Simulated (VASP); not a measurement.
Method: PBE GGA with spin-orbit coupling, VASP's PBE PAW potentials (set 64) (plane waves; VASP).

A VASP calculation is set up with these files.

POSCAR:
```
GaSb
1
    0.0000000000     3.0500000000     3.0500000000
    3.0500000000     0.0000000000     3.0500000000
    3.0500000000     3.0500000000     0.0000000000
Ga Sb
1 1
Direct
  0.0000000000   0.0000000000   0.0000000000
  0.2500000000   0.2500000000   0.2500000000
```

**KPOINTS**
```
Automatic mesh
0
Gamma
8 8 8
0 0 0
```

INCAR:
```
! general
SYSTEM        = GaSb
PREC          = Accurate
ENCUT         = 300   ! plane-wave cut-off (eV)
LREAL         = F
LASPH         = T

! electronic loop
EDIFF         = 1E-6
NELM          = 100   ! most electronic steps
ALGO          = Normal
LMAXMIX       = 4   ! l cut-off of mixed one-centre charges

! smearing
ISMEAR        = -1
SIGMA         = 0.01

! functional
GGA           = PE   ! PBE
GGA_COMPAT    = F

! spin
MAGMOM        = 0.0 0.0 0.0 0.0 0.0 0.0
LSORBIT       = T
LNONCOLLINEAR = T

! ions
ISIF          = 2   ! forces and stress, cell fixed

! output
LWAVE         = F
LCHARG        = F
LORBIT        = 11
```

POTCAR, in this order: Ga_d Sb (PBE.64 set). Program: vasp_ncl.

The resulting files:

**OSZICAR**
```
       N       E                     dE             d eps       ncg     rms          rms(c)
DAV:   1     0.899194432176E+02    0.89919E+02   -0.63604E+03  2268   0.127E+03
DAV:   2     0.198691122976E+01   -0.87933E+02   -0.85289E+02  2510   0.300E+02
DAV:   3    -0.722557941057E+01   -0.92125E+01   -0.90991E+01  2814   0.947E+01
DAV:   4    -0.745604089565E+01   -0.23046E+00   -0.22984E+00  2516   0.160E+01
DAV:   5    -0.746255717286E+01   -0.65163E-02   -0.65142E-02  3046   0.247E+00    0.366E+00
DAV:   6    -0.741733878838E+01    0.45218E-01   -0.69503E-02  3112   0.465E+00    0.217E+00
DAV:   7    -0.740426862780E+01    0.13070E-01   -0.34131E-02  2440   0.162E+00    0.134E+00
DAV:   8    -0.740459290304E+01   -0.32428E-03   -0.49919E-03  2484   0.619E-01    0.232E-01
DAV:   9    -0.740523545477E+01   -0.64255E-03   -0.10824E-03  2446   0.341E-01    0.495E-02
DAV:  10    -0.740548174842E+01   -0.24629E-03   -0.29425E-04  2460   0.165E-01    0.216E-02
DAV:  11    -0.740555508973E+01   -0.73341E-04   -0.11750E-04  2510   0.726E-02    0.573E-03
DAV:  12    -0.740555599913E+01   -0.90940E-06   -0.30180E-06  2476   0.176E-02
   1 F= -.74055560E+01 E0= -.74055289E+01  d E =-.541548E-04  mag=    -0.0000    -0.0000     0.0000
```

### OUTCAR
```
------------------------ aborting loop because EDIFF is reached ----------------------------------------
  FORCE on cell =-STRESS in cart. coord.  units (eV):
  Direction    XX          YY          ZZ          XY          YZ          ZX
  --------------------------------------------------------------------------------------
  Total        1.0347175      1.0347175      1.0347175     -0.0000000     -0.0000000     -0.0000000
  in kB       29.2147977     29.2147977     29.2147977     -0.0000000     -0.0000000     -0.0000000
  external PRESSURE =      29.2147977 kB  Pullay stress =       0.0000000 kB
  volume of cell :       56.75
      direct lattice vectors                 reciprocal lattice vectors
     0.000000000  3.050000000  3.050000000    -0.163934426  0.163934426  0.163934426
     3.050000000  0.000000000  3.050000000     0.163934426 -0.163934426  0.163934426
     3.050000000  3.050000000  0.000000000     0.163934426  0.163934426 -0.163934426
  FREE ENERGIE OF THE ION-ELECTRON SYSTEM (eV)
  ---------------------------------------------------
  free  energy   TOTEN  =        -7.4055559991 eV

  energy  without entropy=       -7.4055018444  energy(sigma->0) =       -7.40552892

 total charge

# of ion       s       p       d       tot
------------------------------------------
    1        0.910   0.774   9.961  11.646
    2        1.128   1.350   0.028   2.506
--------------------------------------------------
tot          2.038   2.124   9.990  14.152

 magnetization (x)

# of ion       s       p       d       tot
------------------------------------------
    1       -0.000   0.000   0.000  -0.000
    2       -0.000  -0.000   0.000  -0.000
--------------------------------------------------
tot         -0.000  -0.000   0.000  -0.000

 magnetization (y)

# of ion       s       p       d       tot
------------------------------------------
    1        0.000  -0.000   0.000  -0.000
    2        0.000   0.000   0.000   0.000
--------------------------------------------------
tot          0.000  -0.000   0.000  -0.000

 magnetization (z)

# of ion       s       p       d       tot
------------------------------------------
    1        0.000   0.000   0.000   0.000
    2       -0.000   0.000   0.000   0.000
--------------------------------------------------
tot          0.000   0.000   0.000   0.000

 Ion:    1  E_soc:     -0.0125641

 Ion:    2  E_soc:     -0.1237317
```
(Selected blocks of OUTCAR.)

OUTCAR:
```
 val. band max:        5.1866298026   @ k =   0.0000   0.0000   0.0000

 cond. band min:       5.1866303442   @ k =   0.0000   0.0000   0.0000


 Fermi energy:         5.1866301733

 k-point     1 :       0.0000    0.0000    0.0000
  band No.  band energies     occupation
      1     -10.3310      1.00000
      2     -10.3310      1.00000
      3     -10.3310      1.00000
      4     -10.3310      1.00000
      5      -9.8959      1.00000
      6      -9.8959      1.00000
      7      -9.8608      1.00000
      8      -9.8608      1.00000
      9      -9.8608      1.00000
     10      -9.8608      1.00000
     11      -6.5716      1.00000
     12      -6.5716      1.00000
     13       4.4928      1.00000
     14       4.4928      1.00000
     15       5.0647      0.99999
     16       5.0647      0.99999
     17       5.1866      0.50001
     18       5.1866      0.50001
     19       5.1866      0.50000
     20       5.1866      0.50000
     21       7.5964      0.00000
     22       7.5964      0.00000
     23       7.8039      0.00000
     24       7.8039      0.00000
     25       7.8039      0.00000
     26       7.8039      0.00000

 k-point     2 :       0.1250    0.0000    0.0000
  band No.  band energies     occupation
      1     -10.3322      1.00000
      2     -10.3318      1.00000
      3     -10.3318      1.00000
      4     -10.3292      1.00000
      5      -9.8959      1.00000
      6      -9.8959      1.00000
      7      -9.8627      1.00000
      8      -9.8627      1.00000
      9      -9.8611      1.00000
     10      -9.8579      1.00000
     11      -6.4098      1.00000
     12      -6.4098      1.00000
     13       2.9326      1.00000
     14       2.9326      1.00000
     15       4.4810      1.00000
     16       4.4810      1.00000
     17       4.9154      1.00000
     18       4.9160      1.00000
     19       6.0372      0.00000
     20       6.0372      0.00000
     21       8.0043      0.00000
     22       8.0043      0.00000
...
```

At this cut-off the stress carries a Pulay error, which pulls relaxed volumes low.

The structure is a typed GaSb crystal (F-43m). The cell was not relaxed at this level. The run is one of a series of settings (GGA_COMPAT = .FALSE., LNONCOLLINEAR = .TRUE., LSORBIT = .TRUE., MAGMOM = 0.0 0.0 0.0 0.0 0.0 0.0, program vasp_ncl against the base run), some of them coarse on purpose.
